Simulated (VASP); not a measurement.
# LiPPd (P-6m2) in VASP: further runs

The runs below take LiPPd through single point, relaxation of cell and atoms, with PBE.

Everything below comes from runs of VASP 6.6.1. Logs are shortened: lines on timing, memory, paths and dates and some standing lists are left out, and cuts for length are marked.

### Step 1. The cell of the first run

Symmetry: P-6m2, No. 187, hexagonal system. The conventional cell has a = 4.352 Å, b = 4.352 Å, c = 4.379 Å, α = 90.00°, β = 90.00°, γ = 120.00°. Within 3.3 Å of Li (site symmetry -6m2) lie 3 P at 2.51 Å. Pd (site symmetry -6m2) has 2 P at 2.19 Å within 2.9 Å. P (site symmetry -6m2) has 2 Pd at 2.19 Å and 3 Li at 2.51 Å within 2.9 Å.

### Step 2. Single point, PBE

Input file INCAR:

```
SYSTEM = LiPPd
ALGO     = Normal         ! electronic algorithm
EDIFF    = 1E-6           ! SCF threshold, eV
ENCUT    = 520            ! plane-wave cutoff, eV
GGA      = PE             ! functional
ISIF     = 2              ! what is computed and relaxed
ISMEAR   = 0              ! smearing method
LASPH    = .TRUE.         ! aspherical terms in the spheres
LCHARG   = .FALSE.        ! write CHGCAR
LREAL    = .FALSE.        ! projectors in reciprocal space
LWAVE    = .FALSE.        ! write WAVECAR
NBANDS   = 16             ! bands
NELM     = 100            ! most SCF steps
PREC     = Accurate       ! precision mode
SIGMA    = 0.1            ! smearing width, eV
```

Input file KPOINTS:

```
k-points
0
G
  6 6 6
  0 0 0
```

Input file POSCAR:

```
LiPPd
1.0
    4.3521420242      0.0000000031      0.0000000000
   -2.1760710148      3.7690655523      0.0000000000
    0.0000000000      0.0000000000      4.3790554337
Li Pd P
1 1 1
Direct
    0.0000000000      0.0000000000      0.5000000000
    0.6666666667      0.3333333333      0.0000000000
    0.6666666667      0.3333333333      0.5000000000
```

Potentials or basis: VASP PAW PBE potentials, release 64 (Li_sv, Pd, P).

On the command line:

```console
cat potpaw_PBE.64/Li_sv/POTCAR potpaw_PBE.64/Pd/POTCAR potpaw_PBE.64/P/POTCAR > POTCAR
mpirun -np 1 vasp_std > vasp.out
```

OUTCAR:

```text
SYSTEM = LiPPd
   EDIFF = 1E-6
   ENCUT = 520
   GGA = PE
   ISIF = 2
   ISMEAR = 0
   LASPH = .TRUE.
   LREAL = .FALSE.
   NELM = 100
   PREC = Accurate

 ion  position               nearest neighbor table
   1  0.000  0.000  0.500-   3 2.51   3 2.51   3 2.51
   2  0.667  0.333  0.000-   3 2.19   3 2.19
   3  0.667  0.333  0.500-   2 2.19   2 2.19   1 2.51   1 2.51   1 2.51

  LATTYP: Found a hexagonal cell.
 ALAT       =     4.3521420242
 C/A-ratio  =     1.0061839456

  Lattice vectors:

 A1 = (   4.3521420242,   0.0000000031,   0.0000000000)
 A2 = (  -2.1760710148,   3.7690655523,   0.0000000000)
 A3 = (   0.0000000000,   0.0000000000,   4.3790554337)

Analysis of symmetry for initial positions (statically):
=====================================================================
 Subroutine PRICEL returns:
 Original cell was already a primitive cell.

 Routine SETGRP: Setting up the symmetry group for a
 hexagonal supercell.

 Subroutine GETGRP returns: Found 12 space group operations
 (whereof 12 operations were pure point group operations)
 out of a pool of 24 trial point group operations.

The static configuration has the point symmetry D_3h.

Analysis of symmetry for dynamics (positions and initial velocities):
=====================================================================
 Subroutine PRICEL returns:
 Original cell was already a primitive cell.

 Routine SETGRP: Setting up the symmetry group for a
 hexagonal supercell.

 Subroutine GETGRP returns: Found 12 space group operations
 (whereof 12 operations were pure point group operations)
 out of a pool of 24 trial point group operations.

The dynamic configuration has the point symmetry D_3h.

 Subroutine INISYM returns: Found 12 space group operations
 (whereof 12 operations are pure point group operations),
 and found     1 'primitive' translations

----------------------------------------------------------------------------------------

                                     Primitive cell

  volume of cell :      71.8319

  direct lattice vectors                    reciprocal lattice vectors
     4.352142024  0.000000003  0.000000000     0.229771913  0.132658876  0.000000000
    -2.176071015  3.769065552  0.000000000    -0.000000000  0.265317752  0.000000000
     0.000000000  0.000000000  4.379055434     0.000000000  0.000000000  0.228359749

  length of vectors
     4.352142024  4.352142024  4.379055434     0.265317752  0.265317752  0.228359749

  position of ions in fractional coordinates (direct lattice)
     0.000000000  0.000000000  0.500000000
     0.666666667  0.333333333  0.000000000
     0.666666667  0.333333333  0.500000000

  ion indices of the primitive-cell ions
   primitive index   ion index
                 1           1
                 2           2
                 3           3

----------------------------------------------------------------------------------------

 KPOINTS: k-points

Automatic generation of k-mesh.
 Grid dimensions read from file:
 generate k-points for:    6    6    6

 Generating k-lattice:

  Cartesian coordinates                     Fractional coordinates (reciprocal lattice)
     0.038295319  0.022109813  0.000000000     0.166666667  0.000000000  0.000000000
    -0.000000000  0.044219625  0.000000000    -0.000000000  0.166666667  0.000000000
     0.000000000  0.000000000  0.038059958     0.000000000  0.000000000  0.166666667

  Length of vectors
     0.044219625  0.044219625  0.038059958

  Shift w.r.t. Gamma in fractional coordinates (k-lattice)
     0.000000000  0.000000000  0.000000000

 Subroutine IBZKPT returns following result:
 ===========================================

 Found     28 irreducible k-points:

 Following reciprocal coordinates:
            Coordinates               Weight
  0.000000  0.000000  0.000000      1.000000
  0.166667  0.000000  0.000000      6.000000
  0.333333 -0.000000  0.000000      6.000000
  0.500000  0.000000  0.000000      3.000000
  0.166667  0.166667  0.000000      6.000000
  0.333333  0.166667  0.000000     12.000000
[... 16 lines left out ...]
  0.166667  0.000000  0.500000      6.000000
  0.333333 -0.000000  0.500000      6.000000
 [... further k-points ...]
   k-points           NKPTS =     28   k-points in BZ     NKDIM =     28   number of bands    NBANDS=     16
   number of dos      NEDOS =    301   number of ions     NIONS =      3
   total plane-waves  NPLWV =  36864
   dimension x,y,z NGX =    32 NGY =   32 NGZ =   36
   dimension x,y,z NGXF=    64 NGYF=   64 NGZF=   72
   ions per type =               1   1   1
   NGX,Y,Z   is equivalent  to a cutoff of  12.22, 12.22, 13.67 a.u.
   NGXF,Y,Z  is equivalent  to a cutoff of  24.45, 24.45, 27.33 a.u.
 SYSTEM =  LiPPd
   PREC   = accura    normal or accurate (medium, high low for compatibility)
   ISTART =      0    job   : 0-new  1-cont  2-samecut
   ICHARG =      2    charge: 1-file 2-atom 10-const
   ISPIN  =      1    spin polarized calculation?
   LNONCOLLINEAR =      F non collinear calculations
   LSORBIT =      F    spin-orbit coupling
   LASPH  =      T    aspherical Exc in radial PAW
   ENCUT  =  520.0 eV  38.22 Ry    6.18 a.u.   8.09  8.09  8.14*2*pi/ulx,y,z
   NELM   =    100;   NELMIN=  2; NELMDL= -5     # of ELM steps
   EDIFF  = 0.1E-05   stopping-criterion for ELM
   LREAL  =      F    real-space projection
   EDIFFG = 0.1E-04   stopping-criterion for IOM
   NSW    =      0    number of steps for IOM
   IBRION =     -1    ionic relax: 0-MD 1-quasi-New 2-CG
   NFREE  =      0    steps in history (QN), initial steepest desc. (CG)
   ISIF   =      2    stress and relaxation
   ISYM   =      2    0-nonsym 1-usesym 2-fastsym
   POTIM  = 0.5000    time-step for ionic-motion
   TEBEG  =    0.0;   TEEND  =   0.0 temperature during run
   PSTRESS=    0.0 pullay stress
   NELECT =      18.0000    total number of electrons
   NUPDOWN=      -1.0000    fix difference up-down
   EMIN   =  10.00;   EMAX   =-10.00  energy-range for DOS
   EFERMI =   0.00;   METHOD = LEGACY
   ISMEAR =     0;   SIGMA  =   0.10  broadening in eV -4-tet -1-fermi 0-gaus
   EFERMI_NEDOS =   21; number of points for ismear=-14 and -15
   IALGO  =     38    algorithm
   IMIX   =      4    mixing-type and parameters
     AMIX     =   0.40;   BMIX     =  1.00
     AMIX_MAG =   1.60;   BMIX_MAG =  1.00
  volume/ion in A,a.u.               =      23.94       161.58
  Fermi-wavevector in a.u.,A,eV,Ry     =   1.032111  1.950408 14.493662  1.065254
  Thomas-Fermi vector in A             =   2.166293
   LORBIT       =      0    0 simple, 1 ext, 2 COOP (PROOUT), +10 PAW based schemes
   GGA     = PE    functional components
   LHFCALC =     F    Hartree Fock is set to
   AEXX    =    0.0000 exact exchange contribution
   IVDW    =     0    specifies the selected vdW correction
   LEPSILON=     F    determine dielectric tensor
   LRPA    =     F    only Hartree local field effects (RPA)
 non-spin polarized calculation
 Gauss-broadening in eV      SIGMA  =   0.10
  energy-cutoff  :      520.00
  volume of cell :       71.83
 maximum number of plane-waves:      1956
   NGX = 17   NGY = 17   NGZ = 17

 number of electron      17.9999995 magnetization

 Free energy of the ion-electron system (eV)
  ---------------------------------------------------
  ext. energy  EPLUGINS =         0.00000000
  ---------------------------------------------------
  free energy    TOTEN  =       -12.39165783 eV

  energy without entropy =      -12.38181957  energy(sigma->0) =      -12.38673870

 E-fermi :   1.7419     XC(G=0):  -8.2749

 val. band max:        1.7089024170   @ k =   0.1667   0.0000   0.1667
 cond. band min:       1.7631397404   @ k =   0.3333   0.3333   0.3333
 fundamental gap:      0.0542373234
 Fermi energy:         1.7419417765

 k-point     1 :       0.0000    0.0000    0.0000
  band No.  band energies     occupation
      1     -43.8293      2.00000
      2      -8.6125      2.00000
      3      -0.8728      2.00000
      4      -0.7603      2.00000
      5      -0.7603      2.00000
      6       0.1090      2.00000
[... 8 lines left out ...]
     15      10.1375      0.00000
     16      11.9665      0.00000

 k-point     2 :       0.1667    0.0000    0.0000
  band No.  band energies     occupation
      1     -43.8293      2.00000
      2      -8.5657      2.00000
      3      -0.8195      2.00000
      4      -0.8092      2.00000
      5      -0.7687      2.00000
      6       0.0699      2.00000
[... 8 lines left out ...]
     15       9.8409      0.00000
     16      12.0438      0.00000

 k-point     3 :       0.3333   -0.0000    0.0000
  band No.  band energies     occupation
      1     -43.8292      2.00000
      2      -8.4680      2.00000
      3      -0.8915      2.00000
      4      -0.7854      2.00000
      5      -0.7029      2.00000
      6      -0.0926      2.00000
[... 8 lines left out ...]
     15      10.2051      0.00000
     16      12.1105      0.00000

 k-point     4 :       0.5000    0.0000    0.0000
  band No.  band energies     occupation
      1     -43.8291      2.00000
      2      -8.4170      2.00000
      3      -0.9271      2.00000
      4      -0.7938      2.00000
      5      -0.6138      2.00000
      6      -0.3015      2.00000
[... 8 lines left out ...]
     15      10.9428      0.00000
     16      12.5789      0.00000
[... 324 lines left out ...]
 k-point    22 :       0.0000    0.0000    0.5000
  band No.  band energies     occupation
      1     -43.8292      2.00000
      2      -7.4645      2.00000
      3      -3.7935      2.00000
      4      -1.6332      2.00000
      5      -1.6332      2.00000
      6      -0.0449      2.00000
[... 8 lines left out ...]
     15       8.9942      0.00000
     16       9.5951      0.00000

 k-point    23 :       0.1667    0.0000    0.5000
  band No.  band energies     occupation
      1     -43.8292      2.00000
      2      -7.4085      2.00000
      3      -3.7686      2.00000
      4      -1.7682      2.00000
      5      -1.6745      2.00000
      6       0.0926      2.00000
[... 8 lines left out ...]
     15       8.8338      0.00000
     16      10.6877      0.00000

 k-point    24 :       0.3333   -0.0000    0.5000
  band No.  band energies     occupation
      1     -43.8291      2.00000
      2      -7.2889      2.00000
      3      -3.7208      2.00000
      4      -2.0528      2.00000
      5      -1.7555      2.00000
      6       0.0462      2.00000
[... 8 lines left out ...]
     15      10.2945      0.00000
     16      10.5360      0.00000

 [... further k-points ...]

------------------------ aborting loop because EDIFF is reached ----------------------------------------

  FORCE on cell =-STRESS in cart. coord.  units (eV):
  Direction    XX          YY          ZZ          XY          YZ          ZX
  --------------------------------------------------------------------------------------
  -------------------------------------------------------------------------------------
  Total        0.0274311      0.0274311     -0.0463213     -0.0000000      0.0000000      0.0000000
  in kB        0.6118386      0.6118386     -1.0331753     -0.0000000      0.0000000      0.0000000
  external PRESSURE =       0.0635007 kB  Pullay stress =       0.0000000 kB

 VOLUME and BASIS-vectors are now :
 -----------------------------------------------------------------------------
  energy-cutoff  :      520.00
  volume of cell :       71.83
      direct lattice vectors                 reciprocal lattice vectors
     4.352142024  0.000000003  0.000000000     0.229771913  0.132658876  0.000000000
    -2.176071015  3.769065552  0.000000000    -0.000000000  0.265317752  0.000000000
     0.000000000  0.000000000  4.379055434     0.000000000  0.000000000  0.228359749

 POSITION                                       TOTAL-FORCE (eV/Angst)
 -----------------------------------------------------------------------------------
      0.00000      0.00000      2.18953         0.000000     -0.000000      0.000000
      2.17607      1.25636      0.00000         0.000000     -0.000000      0.000000
      2.17607      1.25636      2.18953        -0.000000      0.000000      0.000000
 -----------------------------------------------------------------------------------
    total drift:                                0.000000     -0.000000     -0.000000

  FREE ENERGIE OF THE ION-ELECTRON SYSTEM (eV)
  ---------------------------------------------------
  free  energy   TOTEN  =       -12.3916578330 eV

  energy  without entropy=      -12.3818195734  energy(sigma->0) =      -12.38673870
```

Wall time 24 s (1 thread of Intel Xeon Platinum 8488C (Sapphire Rapids), shared host); peak memory 0.2 GiB.

Results:

```yaml
Free_energy: -12.3917 eV
Band_gap_on_the_k_mesh: zero (band 9 reaches 3.45 eV, above the bottom of band 10 at 0.90 eV)
```

Levels at points of the mesh, in eV from the Fermi level:
```tsv
k point	band 6	band 7	band 8	band 9	band 10	band 11
(0.00, 0.00, 0.00)	-1.63	-1.63	-1.12	-0.45	-0.45	2.80
(0.50, 0.00, 0.00)	-2.04	-1.48	-1.40	-1.05	-0.69	4.45
(0.00, 0.00, 0.50)	-1.79	-1.57	-1.57	1.71	1.71	5.25
(0.50, 0.00, 0.50)	-1.73	-1.36	-0.08	0.62	1.28	2.01
```

Caveat: the cutoff is under 1.25 times the usual one of these potentials, so pressure, stress and relaxed cells hold a basis-set (Pulay) error.

(Continued in part 2 of 2.)
